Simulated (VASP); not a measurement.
# Sn2C: band edges, masses and strain, part 2 of 3

The runs below take Sn2C at its given cell and follow the band edges through several levels. The cell is generated by rule, not measured, and may not be a known phase.

VASP 6.6.1, plane waves and PAW; the level of theory is named at each step.

So far. Step 3 (Bands on a dense mesh): At 148.6 GPa the cell is away from the equilibrium volume of this level: left free, it would expand.

The structure was built from a prototype and need not be the compound's stable phase.

### Step 4. Bands with spin-orbit coupling

This step: PBE, spin-orbit coupling; plane waves and PAW (C, Sn_d); invented cell (VASP 6.6.1).

Spin-orbit coupling can split and shift the band edges, more so for heavy elements, so the bands are solved again with spinors.

INCAR

```
SYSTEM = Sn2C
PREC = Accurate
ENCUT = 520
EDIFF = 1E-06
NELM = 100
ISMEAR = 0
SIGMA = 0.02
LREAL = .FALSE.
ALGO = Normal
GGA = PE
LNONCOLLINEAR = .TRUE.
MAGMOM = 0 0 0 0 0 0 0 0 0
NBANDS = 44
GGA_COMPAT = .FALSE.
LASPH = .TRUE.
LSORBIT = .TRUE.
LORBIT = 11
LWAVE = .FALSE.
LCHARG = .FALSE.
KPAR = 4
ISIF = 2
```

POSCAR

```
Sn2C
1.0
    0.0000000000      2.5927600000      2.5927600000
    2.5927600000      0.0000000000      2.5927600000
    2.5927600000      2.5927600000      0.0000000000
C Sn
1 2
Direct
    0.0000000000      0.0000000000      0.0000000000
    0.2500000000      0.2500000000      0.2500000000
    0.7500000000      0.7500000000      0.7500000000
```

KPOINTS

```
Automatic mesh
0
Gamma
10 10 10
0 0 0
```

KPOINTS_OPT

```
Line mode
16
Line-mode
Reciprocal
  0.00000000   0.00000000   0.00000000 GAMMA
  0.50000000   0.00000000   0.50000000 X

  0.50000000   0.00000000   0.50000000 X
  0.50000000   0.25000000   0.75000000 W

  0.50000000   0.25000000   0.75000000 W
  0.37500000   0.37500000   0.75000000 K

  0.37500000   0.37500000   0.75000000 K
  0.00000000   0.00000000   0.00000000 GAMMA

  0.00000000   0.00000000   0.00000000 GAMMA
  0.50000000   0.50000000   0.50000000 L

  0.50000000   0.50000000   0.50000000 L
  0.62500000   0.25000000   0.62500000 U

  0.62500000   0.25000000   0.62500000 U
  0.50000000   0.25000000   0.75000000 W

  0.50000000   0.25000000   0.75000000 W
  0.50000000   0.50000000   0.50000000 L

  0.50000000   0.50000000   0.50000000 L
  0.37500000   0.37500000   0.75000000 K

  0.62500000   0.25000000   0.62500000 U
  0.50000000   0.00000000   0.50000000 X
```

The projector-augmented-wave data sets are C and Sn_d (PBE family, release 64).

On the command line:

```
$ mpirun -np 4 vasp_ncl
```

The log of the run:

```text
[... set-up lines as in an earlier step ...]
 entering main loop
       N       E                     dE             d eps       ncg     rms          rms(c)
DAV:   1     0.361082614479E+03    0.36108E+03   -0.14496E+04  4528   0.273E+03
DAV:   2     0.516240428752E+02   -0.30946E+03   -0.29495E+03  4136   0.637E+02
DAV:   3    -0.348824392914E+01   -0.55112E+02   -0.52882E+02  4532   0.215E+02
DAV:   4    -0.692752610547E+01   -0.34393E+01   -0.33085E+01  4792   0.560E+01
DAV:   5    -0.702532671073E+01   -0.97801E-01   -0.97539E-01  5228   0.888E+00    0.953E+00
DAV:   6    -0.516462616953E+01    0.18607E+01   -0.34868E+00  5468   0.242E+01    0.497E+00
DAV:   7    -0.516707442221E+01   -0.24483E-02   -0.84079E-01  4608   0.575E+00    0.249E+00
DAV:   8    -0.512406839960E+01    0.43006E-01   -0.68776E-02  6412   0.205E+00    0.892E-01
DAV:   9    -0.511686147391E+01    0.72069E-02   -0.65893E-03  6292   0.969E-01    0.317E-01
DAV:  10    -0.511629337128E+01    0.56810E-03   -0.24941E-03  5712   0.425E-01    0.556E-02
DAV:  11    -0.511627933176E+01    0.14040E-04   -0.34230E-04  4860   0.131E-01    0.197E-02
DAV:  12    -0.511627102888E+01    0.83029E-05   -0.18068E-05  4924   0.442E-02    0.105E-02
DAV:  13    -0.511627230969E+01   -0.12808E-05   -0.90964E-06  4796   0.228E-02    0.825E-03
DAV:  14    -0.511627204687E+01    0.26282E-06   -0.76241E-07  3232   0.990E-03
   1 F= -.51162720E+01 E0= -.51158976E+01  d E =-.748934E-03  mag=    -0.0000    -0.0000    -0.0000
 Start KPOINTS_OPT (optional k-point list driver)
k-point batch [1-47\160]
       N       E                     dE             ncg
DAV:   1     0.174424442701E+05   -0.30028E+05     4544
DAV:   2     0.286983083928E+04   -0.14573E+05     4136
DAV:   3     0.369030667308E+03   -0.25008E+04     4660
DAV:   4     0.232825785914E+03   -0.13620E+03     4808
DAV:   5     0.228694648099E+03   -0.41311E+01     5744
DAV:   6     0.228548722596E+03   -0.14593E+00     6016
DAV:   7     0.228543822370E+03   -0.49002E-02     5920
DAV:   8     0.228543737831E+03   -0.84539E-04     5460
DAV:   9     0.228543736999E+03   -0.83224E-06     3500
[...]
k-point batch [142-160\160]
       N       E                     dE             ncg
DAV:   1     0.381003369300E+05   -0.16189E+05     1812
DAV:   2     0.321074440666E+05   -0.59929E+04     1672
DAV:   3     0.310714588568E+05   -0.10360E+04     1912
DAV:   4     0.310197196871E+05   -0.51739E+02     1924
DAV:   5     0.310181735635E+05   -0.15461E+01     2320
DAV:   6     0.310181111134E+05   -0.62450E-01     2484
DAV:   7     0.310181093612E+05   -0.17522E-02     2412
DAV:   8     0.310181093426E+05   -0.18551E-04     2260
DAV:   9     0.310181093424E+05   -0.27051E-06     1424
```

Elapsed: 58 s, on 4 MPI ranks of Intel Xeon 6975P-C (Granite Rapids), shared host; peak memory 1.4 GiB; 3.8 min of CPU time.

OUTCAR, selected parts (step 4):

```text
The static configuration has the point symmetry O_h .

 Found     47 irreducible k-points:

   k-points           NKPTS =     47   k-points in BZ     NKDIM =     47   number of bands    NBANDS=     44

   NELECT =      32.0000    total number of electrons

 E-fermi :  17.2964

 k-point     1 :       0.0000    0.0000    0.0000
  band No.  band energies     occupation
    ...
     32      15.3388      1.00000
     33      16.2926      1.00000
     34      16.2926      1.00000
     35      16.2926      1.00000
     36      16.2926      1.00000
     37      21.3637      0.00000
     38      21.3637      0.00000
     39      23.0073      0.00000
     40      23.0073      0.00000
     41      23.4435      0.00000
    ...

 k-point     2 :       0.1000    0.0000    0.0000
  band No.  band energies     occupation
    ...
     32      15.9082      1.00000
     33      16.4479      1.00000
     34      16.4479      1.00000
     35      16.6879      1.00000
     36      16.6879      1.00000
     37      22.0494      0.00000
     38      22.0494      0.00000
     39      22.6605      0.00000
     40      22.6605      0.00000
     41      22.9159      0.00000
    ...

  Total       32.4944895     32.4944895     32.4944895      0.0000000      0.0000000     -0.0000000
  in kB     1493.4935518   1493.4935518   1493.4935518      0.0000000      0.0000000     -0.0000000
  external PRESSURE =    1493.4935518 kB  Pullay stress =       0.0000000 kB

 POSITION                                       TOTAL-FORCE (eV/Angst)
 -----------------------------------------------------------------------------------
      0.00000      0.00000      0.00000        -0.000000      0.000000      0.000000
      1.29638      1.29638      1.29638        -0.000000     -0.000000     -0.000000
      3.88914      3.88914      3.88914         0.000000      0.000000      0.000000
 -----------------------------------------------------------------------------------
    total drift:                                0.000000      0.000000      0.000000

  FREE ENERGIE OF THE ION-ELECTRON SYSTEM (eV)
  ---------------------------------------------------
  free  energy   TOTEN  =        -5.1162720469 eV

  energy  without entropy=       -5.1155231131  energy(sigma->0) =       -5.11589758

 Spin-Orbit-Coupling matrix elements
 Ion:    1  E_soc:     -0.0001338
 Ion:    2  E_soc:     -0.1206561
 Ion:    3  E_soc:     -0.1206561

 total charge
# of ion       s       p       d       tot
------------------------------------------
    1        1.039   1.428   0.000   2.467
    2        1.285   1.521  10.337  13.143
    3        1.285   1.521  10.337  13.143
--------------------------------------------------
tot          3.609   4.469  20.675  28.753

 magnetization (x)
# of ion       s       p       d       tot
------------------------------------------
    1       -0.000   0.000   0.000   0.000
    2       -0.000   0.000   0.000  -0.000
    3        0.000   0.000   0.000   0.000
--------------------------------------------------
tot          0.000   0.000   0.000   0.000

 magnetization (y)
# of ion       s       p       d       tot
------------------------------------------
    1       -0.000   0.000   0.000   0.000
    2        0.000   0.000   0.000   0.000
    3        0.000   0.000   0.000   0.000
--------------------------------------------------
tot         -0.000   0.000   0.000   0.000

 magnetization (z)
# of ion       s       p       d       tot
------------------------------------------
    1        0.000  -0.000   0.000  -0.000
    2       -0.000  -0.000   0.000  -0.000
    3       -0.000  -0.000   0.000  -0.000
--------------------------------------------------
tot         -0.000  -0.000   0.000  -0.000

[... 7 parts as in an earlier step ...]

[... 5 further parts left out ...]
```

LASPH is switched on together with spin-orbit coupling, so the change from the scalar run holds both.

This step gave:

- SCF cycles: 14
- bands: 44
- irreducible k-points: 47
- free energy (TOTEN): -5.116 eV
- energy at zero smearing: -5.116 eV
- Fermi energy: 17.30 eV
- pressure: 149.3 GPa

The spin moment in the PAW sphere vanishes on all atoms.

On-site spin-orbit energy by atom:

```
atom  on-site spin-orbit energy (eV)
  C1                           0.000
 Sn2                          -0.121
 Sn3                          -0.121
```

The electronic bands at the labelled points (eV, zero at the Fermi level; # counts the bands kept):

```csv
point,#7,#8,#9,#10,#11,#12,#13,#14
Γ,-3.71,-3.71,-1.96,-1.96,-1.00,-1.00,-1.00,-1.00
0.53 of the way,-3.55,-3.55,-2.34,-2.34,2.03,2.03,2.05,2.05
X,-4.40,-4.40,-3.73,-3.73,3.64,3.64,4.90,4.90
0.53 of the way,-2.34,-2.34,-2.27,-2.27,2.87,2.87,2.98,2.98
W,0.01,0.01,0.35,0.35,0.63,0.63,0.70,0.70
0.47 of the way,-2.00,-2.00,0.13,0.13,1.71,1.71,1.93,1.93
K,-3.61,-3.61,0.01,0.01,2.58,2.58,3.25,3.25
0.47 of the way,-2.41,-2.41,-0.11,-0.11,0.07,0.07,1.52,1.52
Γ,-3.71,-3.71,-1.96,-1.96,-1.00,-1.00,-1.00,-1.00
0.47 of the way,-3.85,-3.85,-0.25,-0.25,0.14,0.14,0.28,0.28
L,-4.27,-4.27,-0.11,-0.11,0.30,0.30,1.87,1.87
0.47 of the way,-2.90,-2.90,-0.34,-0.34,1.54,1.54,2.42,2.42
U,-3.61,-3.61,0.01,0.01,2.58,2.58,3.25,3.25
0.47 of the way,-2.31,-2.31,0.10,0.10,1.93,1.93,2.08,2.08
W,0.01,0.01,0.35,0.35,0.63,0.63,0.70,0.70
0.47 of the way,-1.78,-1.78,-0.87,-0.87,2.11,2.11,2.45,2.45
L,-4.27,-4.27,-0.11,-0.11,0.30,0.30,1.87,1.87
0.47 of the way,-2.90,-2.90,-0.34,-0.34,1.54,1.54,2.42,2.42
K,-3.61,-3.61,0.01,0.01,2.58,2.58,3.25,3.25
jump to U,-3.61,-3.61,0.01,0.01,2.58,2.58,3.25,3.25
0.47 of the way,-3.93,-3.93,-2.42,-2.42,3.31,3.31,4.30,4.30
X,-4.40,-4.40,-3.73,-3.73,3.64,3.64,4.90,4.90
```

Of the projections kept (C, Sn), the largest for each band there; the rest of the weight can lie on other orbitals:

| point | #7 | #8 | #9 | #10 | #11 | #12 | #13 | #14 |
| --- | --- | --- | --- | --- | --- | --- | --- | --- |
| Γ | C 0.61 | C 0.61 | Sn 1.00 | Sn 1.00 | Sn 1.00 | Sn 1.00 | Sn 1.00 | Sn 1.00 |
| X | Sn 1.00 | Sn 1.00 | Sn 0.75 | Sn 0.75 | C 0.74 | C 0.74 | C 0.51 | C 0.51 |
| W | Sn 0.51 | Sn 0.51 | Sn 0.76 | Sn 0.76 | Sn 0.72 | Sn 0.72 | Sn 0.72 | Sn 0.72 |
| K | Sn 0.88 | Sn 0.88 | Sn 0.70 | Sn 0.70 | C 0.58 | C 0.58 | Sn 0.65 | Sn 0.65 |
| Γ | C 0.61 | C 0.61 | Sn 1.00 | Sn 1.00 | Sn 1.00 | Sn 1.00 | Sn 1.00 | Sn 1.00 |
| L | Sn 0.67 | Sn 0.67 | Sn 1.00 | Sn 1.00 | Sn 1.00 | Sn 1.00 | C 0.50 | C 0.50 |

### Step 5. Orbitals for bands with HSE06

This step: PBE; plane waves and PAW (C, Sn_d); invented cell (VASP 6.6.1).

The hybrid starts from PBE orbitals, which saves many expensive cycles.

INCAR

```
SYSTEM = Sn2C
PREC = Accurate
ENCUT = 520
EDIFF = 1E-05
NELM = 100
ISMEAR = 0
SIGMA = 0.02
LREAL = .FALSE.
ALGO = Normal
GGA = PE
NBANDS = 22
LORBIT = 11
LWAVE = .TRUE.
LCHARG = .FALSE.
KPAR = 4
```

POSCAR is that of step 4.

KPOINTS

```
Automatic mesh
0
Gamma
6 6 6
0 0 0
```

On the command line:

```
$ mpirun -np 4 vasp_std
```

The log of the run:

```text
[... set-up lines as in an earlier step ...]
 entering main loop
       N       E                     dE             d eps       ncg     rms          rms(c)
DAV:   1     0.261676783311E+03    0.26168E+03   -0.15871E+04   756   0.269E+03
DAV:   2     0.195016165308E+02   -0.24218E+03   -0.23284E+03   710   0.506E+02
DAV:   3    -0.614535199966E+01   -0.25647E+02   -0.24813E+02   794   0.146E+02
DAV:   4    -0.703093325242E+01   -0.88558E+00   -0.87770E+00   836   0.282E+01
DAV:   5    -0.705569094798E+01   -0.24758E-01   -0.24755E-01   890   0.452E+00    0.939E+00
DAV:   6    -0.514516776968E+01    0.19105E+01   -0.38116E+00   940   0.240E+01    0.482E+00
DAV:   7    -0.512646870114E+01    0.18699E-01   -0.62359E-01   794   0.443E+00    0.234E+00
DAV:   8    -0.508277027316E+01    0.43698E-01   -0.46144E-02  1072   0.173E+00    0.458E-01
DAV:   9    -0.507763140823E+01    0.51389E-02   -0.60402E-03  1000   0.110E+00    0.727E-02
DAV:  10    -0.507768913031E+01   -0.57722E-04   -0.13028E-03   980   0.261E-01    0.261E-02
DAV:  11    -0.507767983236E+01    0.92979E-05   -0.43212E-05   788   0.589E-02
   1 F= -.50776798E+01 E0= -.50771805E+01  d E =-.998675E-03
 writing wavefunctions
```

It took 2.4 s on 4 MPI ranks; peak memory 0.58 GiB.

Parts of OUTCAR (step 5):

```text
   k-points           NKPTS =     16   k-points in BZ     NKDIM =     16   number of bands    NBANDS=     22

   NELECT =      32.0000    total number of electrons

 E-fermi :  17.1137

 k-point     1 :       0.0000    0.0000    0.0000
  band No.  band energies     occupation
    ...
     14      13.6435      2.00000
     15      13.6435      2.00000
     16      15.9778      2.00000
     17      15.9778      2.00000
     18      15.9778      2.00000
     19      21.3522      0.00000
     20      23.2906      0.00000
     21      23.2907      0.00000
     22      23.2907      0.00000

  Total       32.7072567     32.7072567     32.7072567      0.0000000      0.0000000      0.0000000
  in kB     1503.2726377   1503.2726377   1503.2726377      0.0000000      0.0000000      0.0000000
  external PRESSURE =    1503.2726377 kB  Pullay stress =       0.0000000 kB

 POSITION                                       TOTAL-FORCE (eV/Angst)
 -----------------------------------------------------------------------------------
      0.00000      0.00000      0.00000        -0.000000      0.000000     -0.000000
      1.29638      1.29638      1.29638        -0.000000     -0.000000      0.000000
      3.88914      3.88914      3.88914         0.000000      0.000000     -0.000000
 -----------------------------------------------------------------------------------
    total drift:                                0.000000      0.000000      0.000000

  FREE ENERGIE OF THE ION-ELECTRON SYSTEM (eV)
  ---------------------------------------------------
  free  energy   TOTEN  =        -5.0776798324 eV

  energy  without entropy=       -5.0766811569  energy(sigma->0) =       -5.07718049

[... 6 parts as in an earlier step ...]

[... 10 further parts left out ...]
```

The k-mesh is coarse for a metal.

Numbers from this step:

```yaml
scf_cycles: 11
bands: 22
irreducible_k_points: 16
free_energy_toten: -5.078 eV
energy_at_zero_smearing: -5.077 eV
fermi_energy: 17.11 eV
pressure: 150.3 GPa
```

The run ends at a pressure of 150.33 GPa.

(Part 2 of 3 ends here.)

[Lines on the potential files, build, host, timing and source positions are cut from VASP's logs without a mark.]

[Logs are printed without paths, hosts, clocks, repeated set-up lines and the standing remarks that a program may print on its own settings, such as how far it seeks lower states.]

[Hosts, paths, dates, database ids (printed as entryN), source tags and the programs' standing remarks are cut or masked in the printed files.]

[In band tables of VASP the shares of atoms and orbitals are scaled to a sum of 1 inside the atoms' spheres.]
